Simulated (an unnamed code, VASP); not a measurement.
**InP: VASP beside the unnamed code**

One calculation is typed for both programs; each brings its own data sets. How far apart do they land? The cell is generated by rule, not measured, and may not be a known phase. The structure shown is the end of the unnamed-code relaxation below.

Calculated with the unnamed code; plane waves, with VASP 6.6.1 beside it; PBEsol.

The structure was built from a prototype and need not be the compound's stable phase.

**1. The starting structure**

The structure is tetragonal, space group I-4m2 (No. 119). The conventional cell has a = 4.306 Å, b = 4.306 Å, c = 5.631 Å, α = 90.00°, β = 90.00°, γ = 90.00°. Nearest to In lie 4 P at 2.57 Å. P has 4 In at 2.57 Å nearest. Farther neighbours are not listed.

**2. The unnamed code: relaxation, PBEsol**

The unnamed code runs on its default PAW (the set named soft_2) files.

This run makes the geometry at which the two programs are then compared.

input.yaml

```yaml
crystal:
  lattice:
    - [4.306, 0.0, 0.0]
    - [0.0, 4.306, 0.0]
    - [0.0, 0.0, 5.8692774803]
  atoms:
    - { symbol: In, position: [0.0, 0.0, 0.0] }
    - { symbol: P, position: [0.5, 0.0, 0.25] }
    - { symbol: In, position: [0.5, 0.5, 0.5] }
    - { symbol: P, position: [0.0, 0.5, 0.75] }
kpoints:
  mp_grid: { grid: [6, 6, 4] }
scf:
  occupations: { method: fixed }
  max_iter: 120
hamiltonian:
  xc: pbesol
output: {}
relax:
  f_tol: 0.01
  max_steps: 40
  cell: { fix: [a, b, angles] }
```

The run is started by

```
dft run input.yaml --threads 4 --pin off --max-ram 8192MiB --backend cpu --events-out ev --progress --plain --runs-dir out
```

Numbers of over 12 decimals in the logs are rounded to 6 here.

The program printed:

```text
Engine: dft, aarch64-unknown-linux-gnu
Pseudopotentials: kind: paw
Pseudopotential: In, paw, valence charge 13, recommended cutoff 420 eV (normal), In.paw
Pseudopotential: P, paw, valence charge 5, recommended cutoff 420 eV (normal), P.paw
Functional definition: PBEsol
  exchange = pbesol_x
  correlation = pbesol_c
Crystal: 4 atoms, lattice volume = 108.826 Å³
Basis set: ecut = 420 eV, 2115 PW (Γ), exchange–correlation on 60×60×80 points (8 copies of the dense FFT grid, shifted against one another)
Bands: 22, of which v1, the nominal top of the filled ones, is band 18 counted from 1 (17 counted from 0)
Symmetry: 16 space group operations
Space group: I-4m2 (ITA 119), of the structure as read, at distance tolerance 4.8e-5 Å
k-points: 30 of 144 (time reversal used)
Non-local potential: In, projectors of the file, l = 0: 2, l = 1: 2, l = 2: 2, l = 3: 2
Non-local potential: P, projectors of the file, l = 0: 2, l = 1: 2, l = 2: 2
PAW form: soft (Blöchl's): semilocal exchange-correlation on the pseudo side does not see the compensation charge
PAW frozen core: In, regenerated for the run's functional, and the local potential with it (the file was generated under x = pbe(κ = 0.804, μ = 0.219515), c = pbe(β = 0.066725))
PAW frozen core: P, regenerated for the run's functional, and the local potential with it (the file was generated under x = pbe(κ = 0.804, μ = 0.219515), c = pbe(β = 0.066725))
PAW one-centre angular grid: In, 590 points (default); XC on 64 Gauss nodes
PAW one-centre angular grid: P, 110 points (default); XC on 64 Gauss nodes
Initial density: superposition of atomic densities (neutral atoms: chi_scale 0, normalization atom), corrected by the library's trained network
Initial wavefunctions: pseudopotential atomic-orbital guess
Functional: x = pbesol(κ = 0.804, μ = 0.123457), c = pbesol(β = 0.046)
SCF iter   1: F=—  HF=-12531.638362 eV  |F-HF|=—  |Δ(HF+E_count)|=         —  Δρ=5.31e-3  dr2=5.71e-2  ethr=1.77e-3  ⟨swp⟩=5.2  Hψ=2843  notcnv=0  defer=56
preconditioner: auto → Resta (q_TF=auto, 2.269 Å⁻¹)  ε∞=3.7  [insulator: Δε(μ)=0.038 eV  Ē_g=12.909 eV  n_scr=20 (ndim 8)  ℏωp=21.4 eV  f_vac=0.033  ε∞_Penn≈3.7]
SCF iter   2: F=—  HF=-12531.618958 eV  |F-HF|=—  |Δ(HF+E_count)|=   1.94e-2  Δρ=2.33e-3  dr2=9.10e-3  ethr=1.59e-4  ⟨swp⟩=2.4  Hψ=1092  notcnv=0  defer=60
SCF iter   3: F=—  HF=-12531.617033 eV  |F-HF|=—  |Δ(HF+E_count)|=   1.92e-3  Δρ=6.68e-4  dr2=6.51e-4  ethr=2.53e-5  ⟨swp⟩=3.6  Hψ=1344  notcnv=0  defer=60
SCF iter   4: F=—  HF=-12531.617144 eV  |F-HF|=—  |Δ(HF+E_count)|=   1.11e-4  Δρ=2.86e-4  dr2=1.64e-4  ethr=1.81e-6  ⟨swp⟩=3.0  Hψ=1242  notcnv=0  defer=59
SCF iter   5: F=—  HF=-12531.617268 eV  |F-HF|=—  |Δ(HF+E_count)|=   1.24e-4  Δρ=6.72e-5  dr2=6.15e-6  ethr=4.57e-7  ⟨swp⟩=2.0  Hψ=929  notcnv=0  defer=59
SCF iter   6: F=—  HF=-12531.617274 eV  |F-HF|=—  |Δ(HF+E_count)|=   6.19e-6  Δρ=1.09e-5  dr2=1.51e-7  ethr=1.71e-8  ⟨swp⟩=2.1  Hψ=1123  notcnv=0  defer=54
SCF iter   7: F=-12531.617275 eV  HF=-12531.617275 eV  |F-HF|=5.68e-9  |Δ(HF+E_count)|=   2.18e-7  Δρ=3.59e-6  dr2=1.01e-8  ethr=2.78e-10  ⟨swp⟩=5.0  Hψ=2556  notcnv=0
SCF 1 converged in 7 iterations: F = -12531.617275 eV  dr2 = 1.01e-8
  greatest PAW one-centre occupation: 0.982 electrons in one spin orbital (limit 2), on the In atom at site 2 (counted from 0), in its partial waves of l = 2
relax step   1: F+E_penalty+E_count = -12531.61727458 eV  Δ(F+E_penalty+E_count) = +0.000e0 eV  max|allowed force component| = 5.031e-17 eV/Å  Δτ_max = 0.0000 Å  P = -3.968 GPa  Ω = 108.826 Å³  fix = [a, b, alpha, beta, gamma]  reactions: a -4.440, b -4.440 GPa  (7 SCF iters, dr2 threshold 1.00e-7 eV, accepted)
[...]
relax step   2: F+E_penalty+E_count = -12531.66024540 eV  Δ(F+E_penalty+E_count) = -4.297e-2 eV  max|allowed force component| = 1.561e-16 eV/Å  Δτ_max = 0.0000 Å  P = -1.665 GPa  Ω = 104.001 Å³  energy of the carried Pulay correction = +9.610e-4 eV  fix = [a, b, alpha, beta, gamma]  reactions: a -2.636, b -2.636 GPa  (6 SCF iters, dr2 threshold 4.00e-7 eV, accepted)
[...]
relax step   3: F+E_penalty+E_count = -12531.66049930 eV  Δ(F+E_penalty+E_count) = -2.539e-4 eV  max|allowed force component| = 1.275e-16 eV/Å  Δτ_max = 0.0000 Å  P = -1.878 GPa  Ω = 104.405 Å³  energy of the carried Pulay correction = +8.788e-4 eV  fix = [a, b, alpha, beta, gamma]  reactions: a -2.813, b -2.813 GPa  (4 SCF iters, dr2 threshold 1.91e-7 eV, accepted)
[...]
relax step   4: F+E_penalty+E_count = -12531.65973026 eV  Δ(F+E_penalty+E_count) = +7.690e-4 eV  max|allowed force component| = 1.197e-16 eV/Å  Δτ_max = 0.0000 Å  P = -1.881 GPa  Ω = 104.405 Å³  fix = [a, b, alpha, beta, gamma]  reactions: a -2.812, b -2.812 GPa  stress off target by 1.85e-2 GPa on what of the cell is left free  SCF on the basis re-selected at this cell (its energy is not comparable with the rows above)  (6 SCF iters)
basis re-selected at this cell: Δ(F+E_penalty+E_count) = +7.690e-4 eV, ΔP = -0.003 GPa vs the last step (what re-selecting the basis moved, of the pressure what is left beyond the Pulay correction that the steps carried, after the strain that the cell walked since its last selection, with what the two solves' SCF thresholds leave and, on support functions, any second-order correction that the steps lacked; it is no m [...]
SCF converged after 6 iterations
Free energy (F): -12531.659730 eV
Harris-Foulkes:  -12531.659730 eV  (|F-HF|=1.09e-11)
Internal energy: -12531.659730 eV  (E = F + TS)
E sigma→0 (E₀):  -12531.659730 eV
Fermi energy:    6.648226 eV
--- Per-component energies (eV) ---
  E_band       = -120.994443
  E_kinetic    = 624.791047
  E_local      = -2838.760159  (includes V_loc(G=0)·N_el)
  E_nonlocal   = 805.319574
  E_hartree    = 1115.026282
  E_xc         = -547.148767
  E_vxc        = -318.924441  (∫ρ·V_xc dr)
  E_paw        = -9277.982291  (= ΣΔE_a)
  E_vpaw       = -623.472947  (= ΣTr[D̂ρ^β])
  E_aug_tail   = 0.000057  (compensation charges beyond the density's cutoff)
  E_ewald      = -2413.469470
  E_core_change = 0.563997  (= ΣΔE_core)
  E_smearing   = -0.000000  (= −TS)
  E_closure    = 0.000000  (closes the sum)
  Σ components = -12531.659730   (vs F -12531.659730, Δ=0.00e0)
--- Forces (eV/Å), atoms counted from 1 ---
  atom   1  In     0.00000000    -0.00000000     0.00000000
  atom   2  P     -0.00000000     0.00000000    -0.00000000
  atom   3  In     0.00000000     0.00000000     0.00000000
  atom   4  P     -0.00000000    -0.00000000    -0.00000000
  max |Σ_I F_I| component: 7.63e-17 eV/Å
--- Stress (GPa, compression-positive) ---
       -2.812049       0.000000      -0.000000
        0.000000      -2.812049       0.000000
       -0.000000       0.000000      -0.018509
  P = ⅓ Tr σ = -1.8809 GPa (-18.809 kbar)
--- Relaxed structure (3 steps of the walk, 3 accepted, 1 SCFs on fresh bases) ---
  F+E_penalty+E_count = -12531.65973026 eV   max|allowed force component| = 1.197e-16 eV/Å   (the final SCF, on the basis selected at the relaxed cell)
  cell:  # Å, volume = 104.4052 Å³
    - [4.306, 0.0, 0]
    - [0.0, 4.306, 0]
    - [0, 0, 5.630849]
  atoms:
    - { symbol: In, position: [0, 0, 0] }
    - { symbol: P, position: [0.5, 0, 0.25] }
    - { symbol: In, position: [0.5, 0.5, 0.5] }
    - { symbol: P, position: [0, 0.5, 0.75] }
```

Elapsed: 5.6 s, on 4 threads of Arm Neoverse V1, shared host; peak memory 0.39 GiB.

**3. VASP: single point, PBEsol**

The same cell, functional and mesh now go to VASP, with its own data sets.

Lines of VASP's logs that name or quote its potential files are left out.

INCAR

```
SYSTEM = InP
PREC = Accurate
ENCUT = 500
EDIFF = 1E-06
NELM = 120
ISMEAR = 0
SIGMA = 0.01
LREAL = .FALSE.
ALGO = Normal
GGA = PS
NBANDS = 24
LORBIT = 11
LWAVE = .FALSE.
LCHARG = .FALSE.
ISIF = 2
LASPH = .TRUE.
GGA_COMPAT = .FALSE.
EFERMI = MIDGAP
```

POSCAR

```
InP
1.0
    4.3060000000      0.0000000000      0.0000000000
    0.0000000000      4.3060000000      0.0000000000
    0.0000000000      0.0000000000      5.6308490241
In P
2 2
Direct
    0.0000000000      0.0000000000      0.0000000000
    0.5000000000      0.5000000000      0.5000000000
    0.5000000000      0.0000000000      0.2500000000
    0.0000000000      0.5000000000      0.7500000000
```

KPOINTS

```
Automatic mesh
0
Gamma
6 6 4
0 0 0
```

PAW data sets: In_d and P (PBE family, release 64).

The run is started by

```
mpirun -np 1 vasp_std
```

The program printed:

```text
[banner, memory and clock lines left out]
running    1 mpi-ranks, on    1 nodes
 distrk:  each k-point on    1 cores,    1 groups
 distr:  one band on    1 cores,    1 groups

 POSCAR found type information on POSCAR InP
 POSCAR found :  2 types and       4 ions
|                                                                             |
|               ----> ADVICE to this user running VASP <----                  |
|                                                                             |
|     You enforced a specific xc type in the INCAR file but a different       |
|     [... a line on the potential file left out ...]
|     I HOPE YOU KNOW WHAT YOU ARE DOING!                                     |
|                                                                             |

 LDA part: xc-table for (Slater+PW92), standard interpolation
 POSCAR, INCAR and KPOINTS ok, starting setup
 FFT: planning ... GRIDC
 FFT: planning ... GRID_SOFT
 FFT: planning ... GRID
 WAVECAR not read
 entering main loop
       N       E                     dE             d eps       ncg     rms          rms(c)
DAV:   1     0.288655003178E+03    0.28866E+03   -0.16337E+04  1440   0.162E+03
DAV:   2     0.902242343682E+01   -0.27963E+03   -0.27264E+03  1472   0.396E+02
DAV:   3    -0.179761904952E+02   -0.26999E+02   -0.26838E+02  1872   0.138E+02
DAV:   4    -0.189622448136E+02   -0.98605E+00   -0.98533E+00  1712   0.284E+01
DAV:   5    -0.190229824485E+02   -0.60738E-01   -0.60734E-01  2360   0.610E+00    0.730E+00
DAV:   6    -0.182974235402E+02    0.72556E+00   -0.15344E+00  1968   0.172E+01    0.417E+00
DAV:   7    -0.182473278236E+02    0.50096E-01   -0.52762E-01  2296   0.460E+00    0.150E+00
DAV:   8    -0.182404069974E+02    0.69208E-02   -0.63479E-02  2128   0.283E+00    0.502E-01
DAV:   9    -0.182397573641E+02    0.64963E-03   -0.97576E-03  2056   0.142E+00    0.185E-01
DAV:  10    -0.182398240934E+02   -0.66729E-04   -0.79347E-04  2104   0.287E-01    0.123E-01
DAV:  11    -0.182398856649E+02   -0.61571E-04   -0.33983E-04  2160   0.150E-01    0.758E-02
DAV:  12    -0.182398861342E+02   -0.46939E-06   -0.20927E-05  1664   0.321E-02    0.315E-02
DAV:  13    -0.182398863205E+02   -0.18628E-06   -0.15527E-06  1456   0.756E-03
   1 F= -.18239886E+02 E0= -.18239886E+02  d E =-.258998E-40
```

OUTCAR, selected parts (step 3):

```text
ion  position               nearest neighbor table
   1  0.000  0.000  0.000-   3 2.57   4 2.57   4 2.57   3 2.57
   2  0.500  0.500  0.500-   3 2.57   4 2.57   3 2.57   4 2.57
   3  0.500  0.000  0.250-   1 2.57   2 2.57   2 2.57   1 2.57
   4  0.000  0.500  0.750-   1 2.57   2 2.57   1 2.57   2 2.57

  LATTYP: Found a simple tetragonal cell.
 ALAT       =     4.3060000000
 C/A-ratio  =     1.3076751101

 Subroutine GETGRP returns: Found  8 space group operations
 (whereof  8 operations were pure point group operations)

The static configuration has the point symmetry D_2d.

 Found     30 irreducible k-points:

   k-points           NKPTS =     30   k-points in BZ     NKDIM =     30   number of bands    NBANDS=     24

   dimension x,y,z NGX =    32 NGY =   32 NGZ =   42
   dimension x,y,z NGXF=    64 NGYF=   64 NGZF=   84

   ENCUT  =  500.0 eV  36.75 Ry    6.06 a.u.   7.85  7.85 10.27*2*pi/ulx,y,z

   NELECT =      36.0000    total number of electrons

 k-points in reciprocal lattice and weights: Automatic mesh
   0.00000000  0.00000000  0.00000000       0.007
   0.16666667  0.00000000  0.00000000       0.028
   0.33333333  0.00000000  0.00000000       0.028
   0.50000000  0.00000000  0.00000000       0.014
   0.16666667  0.16666667  0.00000000       0.028
   0.33333333  0.16666667  0.00000000       0.056
   0.50000000  0.16666667  0.00000000       0.028
   0.33333333  0.33333333  0.00000000       0.028
   0.50000000  0.33333333  0.00000000       0.028
[...]
0.50000000  0.33333333  0.50000000       0.028
   0.50000000  0.50000000  0.50000000       0.007

 average (electrostatic) potential at core
       1 -95.8484       2 -95.8484       3 -83.1127       4 -83.1127

 E-fermi :   5.0001

 k-point     1 :       0.0000    0.0000    0.0000
  band No.  band energies     occupation
    ...
     14       2.2018      2.00000
     15       2.2018      2.00000
     16       4.5913      2.00000
     17       4.5913      2.00000
     18       4.9084      2.00000
     19       5.0917      0.00000
     20       6.1560      0.00000
     21       6.4140      0.00000
     22       8.6711      0.00000
     23       8.7925      0.00000
    ...

 k-point     2 :       0.1667    0.0000    0.0000
  band No.  band energies     occupation
    ...
     14       1.7447      2.00000
     15       2.3674      2.00000
     16       2.9999      2.00000
     17       4.3983      2.00000
     18       4.4662      2.00000
     19       6.3182      0.00000
     20       6.4246      0.00000
     21       7.4820      0.00000
     22       8.7681      0.00000
     23       8.9615      0.00000
    ...

 k-point     3 :       0.3333    0.0000    0.0000
  band No.  band energies     occupation
    ...
     14       1.3281      2.00000
     15       1.5905      2.00000
     16       2.8262      2.00000
     17       3.2854      2.00000
     18       4.0709      2.00000
     19       6.8469      0.00000
     20       7.1067      0.00000
     21       9.2344      0.00000
     22       9.4037      0.00000
     23       9.4439      0.00000
    ...

  Total       -1.8416138     -1.8416138     -0.0222195      0.0000000      0.0000000      0.0000000
  in kB      -28.2609795    -28.2609795     -0.3409751      0.0000000      0.0000000      0.0000000
  external PRESSURE =     -18.9543113 kB  Pullay stress =       0.0000000 kB

  energy-cutoff  :      500.00
  volume of cell :      104.41
      direct lattice vectors                 reciprocal lattice vectors
     4.306000000  0.000000000  0.000000000     0.232234092  0.000000000  0.000000000
     0.000000000  4.306000000  0.000000000     0.000000000  0.232234092  0.000000000
     0.000000000  0.000000000  5.630849024     0.000000000  0.000000000  0.177593112

 POSITION                                       TOTAL-FORCE (eV/Angst)
 -----------------------------------------------------------------------------------
      0.00000      0.00000      0.00000         0.000000     -0.000000      0.000000
      2.15300      2.15300      2.81542        -0.000000     -0.000000     -0.000000
      2.15300      0.00000      1.40771        -0.000000      0.000000      0.000000
      0.00000      2.15300      4.22314        -0.000000      0.000000      0.000000
 -----------------------------------------------------------------------------------
    total drift:                                0.000000      0.000000     -0.000000

  FREE ENERGIE OF THE ION-ELECTRON SYSTEM (eV)
  ---------------------------------------------------
  free  energy   TOTEN  =       -18.2398863205 eV

  energy  without entropy=      -18.2398863205  energy(sigma->0) =      -18.23988632

 total charge
# of ion       s       p       d       tot
------------------------------------------
    1        0.828   0.732   9.895  11.455
    2        0.828   0.732   9.895  11.455
    3        1.032   1.455   0.000   2.486
    4        1.032   1.455   0.000   2.486
--------------------------------------------------
tot          3.719   4.374  19.790  27.882

[... 3 further parts left out ...]
```

The run ends at a pressure of -1.90 GPa.

**4. Differences**

Known differences besides the potentials themselves: fixed occupations in the unnamed code, narrow Gaussian smearing in VASP; the cutoff is 420 eV in the unnamed code and 500 eV in VASP; the unnamed code makes its cores anew for this functional, VASP keeps those of its PBE data sets; the unnamed code's pressure holds a Pulay correction, VASP's none. Total energies have different zeros and are not compared.

The two programs side by side:

| quantity | unnamed code | VASP | difference |
| --- | --- | --- | --- |
| pressure (GPa) | -1.88 | -1.90 | +0.01 |
| gap on the k mesh (eV) | 0.184 | 0.183 | +0.001 |

A gap on the mesh is an upper bound, since the band edges may lie between its points.

**5. Outcome**

| Item | Value |
| --- | --- |
| difference in gap on the k mesh (single point, PBEsol) | 0.0011 eV |

**Reading.** The difference in gap on the k mesh is 0.0011 eV (single point, PBEsol), within the 0.08 eV picked in this series as the mark of a large difference. Such differences can come from data sets, numerical settings and the points named under the comparisons, not from the functional's error against experiment.

[Lines on the potential files, build, host, timing and source positions are cut from VASP's logs without a mark.]

[Logs are printed without paths, hosts, clocks, repeated set-up lines and the standing remarks that a program may print on its own settings, such as how far it seeks lower states.]

[Hosts, paths, dates, database ids (printed as entryN), source tags and the programs' standing remarks are cut or masked in the printed files.]

[VASP runs that did not converge can be left out without a line of their own.]
